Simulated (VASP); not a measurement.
All values below come from AM05 GGA, VASP's PBE PAW potentials (set 64) (plane waves; VASP 6.6.1).

The input files of a VASP run:

INCAR:
```
SYSTEM = PbO2
PREC = Accurate
ENCUT = 520
EDIFF = 1E-7
NELM = 100
ALGO = Normal
LREAL = .FALSE.
LASPH = .TRUE.
ISMEAR = 0
SIGMA = 0.05
GGA = AM
LMAXMIX = 4
LWAVE = .FALSE.
LCHARG = .FALSE.
ISIF = 4
IBRION = 2
NSW = 30
EDIFFG = -0.01
```

### KPOINTS
```
Automatic mesh
0
Gamma
5 5 7
0 0 0
```

POSCAR:
```
PbO2
1
    5.1070104628     0.0000000000     0.0000000000
    0.0000000000     5.1070104628     0.0000000000
    0.0000000000     0.0000000000     3.4784072980
Pb O
2 4
Direct
  0.0000000000   0.0000000000   0.0000000000
  0.5000000000   0.5000000000   0.5000000000
  0.3077263562   0.3077263562   0.0000000000
  0.8077263562   0.1922736438   0.5000000000
  0.1922736438   0.8077263562   0.5000000000
  0.6922736438   0.6922736438   1.0000000000
```

POTCAR, in this order: Pb_d O (PBE.64 set). Program: vasp_std.

What VASP printed:

### OSZICAR
```
       N       E                     dE             d eps       ncg     rms          rms(c)
DAV:   1     0.675581944293E+03    0.67558E+03   -0.26387E+04  1488   0.200E+03
DAV:   2     0.550810806963E+02   -0.62050E+03   -0.59947E+03  1635   0.539E+02
DAV:   3    -0.337829374658E+02   -0.88864E+02   -0.86883E+02  1939   0.224E+02
DAV:   4    -0.372593839048E+02   -0.34764E+01   -0.34650E+01  1801   0.484E+01
DAV:   5    -0.373950091019E+02   -0.13563E+00   -0.13554E+00  2063   0.875E+00    0.125E+01
DAV:   6    -0.327372284604E+02    0.46578E+01   -0.21895E+01  2289   0.509E+01    0.468E+00
DAV:   7    -0.327004232498E+02    0.36805E-01   -0.15453E+00  1847   0.102E+01    0.272E+00
DAV:   8    -0.326821054239E+02    0.18318E-01   -0.46186E-01  2288   0.592E+00    0.111E+00
DAV:   9    -0.326575755134E+02    0.24530E-01   -0.10431E-01  2406   0.376E+00    0.138E-01
DAV:  10    -0.326595449733E+02   -0.19695E-02   -0.11327E-02  1607   0.681E-01    0.121E-01
DAV:  11    -0.326594630633E+02    0.81910E-04   -0.42638E-04  2363   0.201E-01    0.477E-02
DAV:  12    -0.326594506294E+02    0.12434E-04   -0.10203E-04  1743   0.704E-02    0.855E-03
DAV:  13    -0.326594523245E+02   -0.16951E-05   -0.40294E-06  1968   0.185E-02    0.517E-03
DAV:  14    -0.326594520455E+02    0.27900E-06   -0.44795E-06  2300   0.242E-02    0.285E-03
DAV:  15    -0.326594520884E+02   -0.42940E-07   -0.55362E-07  1747   0.657E-03
   1 F= -.32659452E+02 E0= -.32659077E+02  d E =-.326595E+02
       N       E                     dE             d eps       ncg     rms          rms(c)
DAV:   1    -0.326918816467E+02   -0.32430E-01   -0.29728E+00  1495   0.127E+01    0.897E-01
DAV:   2    -0.326821639406E+02    0.97177E-02   -0.12212E-01  1921   0.321E+00    0.531E-01
DAV:   3    -0.326718245672E+02    0.10339E-01   -0.14270E-02  2153   0.151E+00    0.867E-02
DAV:   4    -0.326719994919E+02   -0.17492E-03   -0.34228E-03  2032   0.432E-01    0.386E-02
DAV:   5    -0.326719892355E+02    0.10256E-04   -0.13972E-04  1929   0.124E-01    0.956E-03
DAV:   6    -0.326719933834E+02   -0.41479E-05   -0.29232E-05  1948   0.419E-02    0.624E-03
DAV:   7    -0.326719943850E+02   -0.10016E-05   -0.27143E-06  2236   0.185E-02    0.204E-03
DAV:   8    -0.326719945143E+02   -0.12926E-06   -0.66433E-07  2033   0.875E-03    0.562E-04
DAV:   9    -0.326719945680E+02   -0.53696E-07   -0.56632E-08  1184   0.261E-03
   2 F= -.32671995E+02 E0= -.32671701E+02  d E =-.125425E-01
       N       E                     dE             d eps       ncg     rms          rms(c)
DAV:   1    -0.327129715627E+02   -0.40977E-01   -0.50777E+00  1488   0.166E+01    0.118E+00
DAV:   2    -0.326959187054E+02    0.17053E-01   -0.20819E-01  1928   0.419E+00    0.698E-01
DAV:   3    -0.326782288412E+02    0.17690E-01   -0.24524E-02  2155   0.194E+00    0.117E-01
DAV:   4    -0.326784982851E+02   -0.26944E-03   -0.57548E-03  2047   0.554E-01    0.497E-02
DAV:   5    -0.326784818347E+02    0.16450E-04   -0.23194E-04  1961   0.165E-01    0.131E-02
DAV:   6    -0.326784890317E+02   -0.71970E-05   -0.47820E-05  1933   0.530E-02    0.803E-03
DAV:   7    -0.326784909008E+02   -0.18691E-05   -0.51101E-06  2221   0.265E-02    0.293E-03
DAV:   8    -0.326784911189E+02   -0.21807E-06   -0.13570E-06  2250   0.130E-02    0.767E-04
DAV:   9    -0.326784912073E+02   -0.88439E-07   -0.10710E-07  1291   0.357E-03
   3 F= -.32678491E+02 E0= -.32678325E+02  d E =-.190391E-01
       N       E                     dE             d eps       ncg     rms          rms(c)
DAV:   1    -0.326785891471E+02   -0.98028E-04   -0.10314E-02  1502   0.748E-01    0.536E-02
DAV:   2    -0.326785531262E+02    0.36021E-04   -0.42156E-04  1914   0.192E-01    0.316E-02
DAV:   3    -0.326785169208E+02    0.36205E-04   -0.48575E-05  2192   0.903E-02    0.550E-03
DAV:   4    -0.326785173606E+02   -0.43979E-06   -0.12111E-05  2041   0.253E-02    0.229E-03
DAV:   5    -0.326785173008E+02    0.59782E-07   -0.62085E-07  1596   0.894E-03
   4 F= -.32678517E+02 E0= -.32678357E+02  d E =-.190652E-01
       N       E                     dE             d eps       ncg     rms          rms(c)
DAV:   1    -0.326787095279E+02   -0.19217E-03   -0.54476E-02  1496   0.161E+00    0.863E-02
DAV:   2    -0.326787086213E+02    0.90667E-06   -0.13836E-03  2271   0.343E-01    0.504E-02
DAV:   3    -0.326786539993E+02    0.54622E-04   -0.50695E-05  2273   0.822E-02    0.134E-02
DAV:   4    -0.326786504528E+02    0.35465E-05   -0.11201E-05  2318   0.322E-02    0.226E-03
DAV:   5    -0.326786505401E+02   -0.87283E-07   -0.55794E-07  1497   0.670E-03
   5 F= -.32678651E+02 E0= -.32678488E+02  d E =-.133239E-03
```

OUTCAR:
```
------------------------ aborting loop because EDIFF is reached ----------------------------------------
  FORCE on cell =-STRESS in cart. coord.  units (eV):
  Direction    XX          YY          ZZ          XY          YZ          ZX
  --------------------------------------------------------------------------------------
  Total       -3.2135029     -3.2135029     -3.2308307     -0.0000000      0.0000000      0.0000000
  in kB      -56.7512387    -56.7512387    -57.0572528     -0.0000000      0.0000000      0.0000000
  external PRESSURE =     -56.8532434 kB  Pullay stress =       0.0000000 kB
  volume of cell :       90.72
      direct lattice vectors                 reciprocal lattice vectors
     5.157593033  0.000000000  0.000000000     0.193888892 -0.000000000  0.000000000
     0.000000000  5.157593033  0.000000000    -0.000000000  0.193888892  0.000000000
     0.000000000  0.000000000  3.410513616     0.000000000  0.000000000  0.293210968
 POSITION                                       TOTAL-FORCE (eV/Angst)
 -----------------------------------------------------------------------------------
      0.00000      5.15759      3.41051         0.000000      0.000000      0.000000
      2.57880      2.57880      1.70526         0.000000      0.000000      0.000000
      1.59720      1.59720      0.00000        -0.004793     -0.004793     -0.000000
      4.17599      0.98160      1.70526        -0.004793      0.004793      0.000000
      0.98160      4.17599      1.70526         0.004793     -0.004793     -0.000000
      3.56040      3.56040      0.00000         0.004793      0.004793      0.000000
 -----------------------------------------------------------------------------------
    total drift:                                0.000000      0.000000     -0.000000
  FREE ENERGIE OF THE ION-ELECTRON SYSTEM (eV)
  ---------------------------------------------------
  free  energy   TOTEN  =       -32.6786505401 eV

  energy  without entropy=      -32.6783248438  energy(sigma->0) =      -32.67848769

 reached required accuracy - stopping structural energy minimisation
```
(Selected blocks of OUTCAR.)

File CONTCAR:
```
PbO2
   1.00000000000000
     5.1575930325909196    0.0000000000000000    0.0000000000000000
     0.0000000000000000    5.1575930325909196    0.0000000000000000
     0.0000000000000000    0.0000000000000000    3.4105136163078726
  Pb              O
     2     4
Direct
     0.0000000000000000    1.0000000000000000    1.0000000000000000
     0.5000000000000000    0.5000000000000000    0.5000000000000000
     0.3096788781511638    0.3096788781511638    0.0000000000000000
     0.8096788781511638    0.1903211218488362    0.5000000000000000
     0.1903211218488362    0.8096788781511638    0.5000000000000000
     0.6903211218488362    0.6903211218488362    0.0000000000000000
```

File OUTCAR:
```
 val. band max:        3.4518415354   @ k =   0.0000   0.0000   0.1429

 cond. band min:       3.5583016109   @ k =   0.2000   0.0000   0.0000


 Fermi energy:         3.4977464861

 k-point     1 :       0.0000    0.0000    0.0000
  band No.  band energies     occupation
      1     -14.3948      2.00000
      2     -14.3769      2.00000
      3     -12.7684      2.00000
      4     -12.7684      2.00000
      5     -12.0129      2.00000
      6     -11.9122      2.00000
      7     -11.8845      2.00000
      8     -11.8845      2.00000
      9     -11.7312      2.00000
     10     -11.6644      2.00000
     11     -11.6246      2.00000
     12     -11.5881      2.00000
     13     -11.5881      2.00000
     14      -9.7337      2.00000
     15      -4.4423      2.00000
     16       0.3098      2.00000
     17       0.3098      2.00000
     18       0.3766      2.00000
     19       0.8338      2.00000
     20       1.6015      2.00000
     21       1.6947      2.00000
     22       2.7816      2.00000
     23       2.8410      2.00000
     24       2.8410      2.00000
     25       2.9012      2.00000
     26       2.9012      2.00000
     27       3.5647      0.05828
     28       7.1908      0.00000
     29       9.1917      0.00000
     30       9.1917      0.00000
     31      12.9089      0.00000

 k-point     2 :       0.2000    0.0000    0.0000
  band No.  band energies     occupation
      1     -14.3248      2.00000
      2     -14.3209      2.00000
      3     -13.0561      2.00000
      4     -12.9390      2.00000
      5     -11.8814      2.00000
      6     -11.8812      2.00000
      7     -11.8648      2.00000
      8     -11.7811      2.00000
      9     -11.7189      2.00000
     10     -11.6333      2.00000
     11     -11.5920      2.00000
     12     -11.5919      2.00000
     13     -11.5022      2.00000
     14      -9.8703      2.00000
     15      -4.2026      2.00000
     16      -0.9441      2.00000
     17       0.4779      2.00000
...
```

Unless said otherwise, spin-orbit coupling is left out, though it shifts the bands of the heavy elements here.

The compound is PbO2 in the rutile structure. This cell is one point of a volume scan, at 1.06 of the reference volume. The band edges are read only at the points of the 5 × 5 × 7 mesh. Bands may cross between these points, so the small gap between the edges doesn't show that the crystal is a semiconductor at this level. Symmetry was kept, so distortions that lower it aren't found.
